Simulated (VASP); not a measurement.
Given:

```xyz
2
Lattice="0.0000 2.7342 2.7342 2.7342 0.0000 2.7342 2.7342 2.7342 0.0000" Properties=species:S:1:pos:R:3 pbc="T T T"
Si     0.0000     0.0000     0.0000
Si     1.3671     1.3671     1.3671
```

These are PBE GGA, VASP's PBE PAW potentials (set 64) (plane waves; VASP) values and carry that method's errors. Numerical set-up: 480 eV cut-off, 8×8×8 Γ-centred mesh, Gaussian smearing of 0.050 eV, potentials Si.

Each row applies one change to this cell, which was relaxed at other settings and keeps the small stress of the first row; at a fixed cut-off the stress holds a Pulay part, so it need not integrate to ΔE exactly. Stress is in GPa, positive when the cell is compressed; gaps are those on the k-mesh, and 0.00 means metallic.

| change | ΔE (meV/atom) | σxx | σyy | σzz | largest shear component, with its sign (GPa) | largest force (eV/Å) | gap (eV) |
|---|---|---|---|---|---|---|---|
| none | 0.0 | 0.01 | 0.01 | 0.01 | 0.00 | 0.000 | 0.65 |
| atom 1 (Si) moved by 0.050 Å along x | 8.2 | 0.00 | 0.15 | 0.15 | 1.77 | 0.652 | 0.39 |
| shear strain γ_xz = -2.0 % | 2.5 | 0.06 | 0.05 | 0.06 | 1.99 | 0.180 | 0.62 |
| atom 2 (Si) moved by -0.075 Å along x | … | … | … | … | … | … | … |
| atom 1 (Si) moved by -0.200 Å along x | 126.4 | -0.46 | 2.09 | 2.09 | -7.65 | 2.415 | 0.00 |
| biaxial strain of +1.5 % in the xy plane | … | … | … | … | … | … | … |
| uniaxial strain of +2.0 % along z | 3.8 | -1.03 | -1.03 | -3.00 | 0.00 | 0.000 | 0.58 |
| uniaxial strain of -1.5 % along x | 2.3 | 2.35 | 0.92 | 0.92 | 0.00 | 0.000 | 0.46 |
| isotropic strain of +0.5 % | 1.2 | -1.28 | -1.28 | -1.28 | 0.00 | 0.000 | 0.67 |

Question: Fill in the missing entries.

Answer: 
- biaxial strain of +1.5 % in the xy plane, ΔE (meV/atom): 5.8
- biaxial strain of +1.5 % in the xy plane, σxx: -2.95
- biaxial strain of +1.5 % in the xy plane, σyy: -2.95
- biaxial strain of +1.5 % in the xy plane, σzz: -1.55
- biaxial strain of +1.5 % in the xy plane, largest shear component, with its sign (GPa): 0.00
- biaxial strain of +1.5 % in the xy plane, largest force (eV/Å): 0.000
- biaxial strain of +1.5 % in the xy plane, gap (eV): 0.54
- atom 2 (Si) moved by -0.075 Å along x, ΔE (meV/atom): 18.3
- atom 2 (Si) moved by -0.075 Å along x, σxx: -0.02
- atom 2 (Si) moved by -0.075 Å along x, σyy: 0.32
- atom 2 (Si) moved by -0.075 Å along x, σzz: 0.32
- atom 2 (Si) moved by -0.075 Å along x, largest shear component, with its sign (GPa): 2.65
- atom 2 (Si) moved by -0.075 Å along x, largest force (eV/Å): 0.975
- atom 2 (Si) moved by -0.075 Å along x, gap (eV): 0.21

Failed runs are left out, and for metals the shear rows, which the mesh's noise covers.

The compound is Si in the diamond structure.
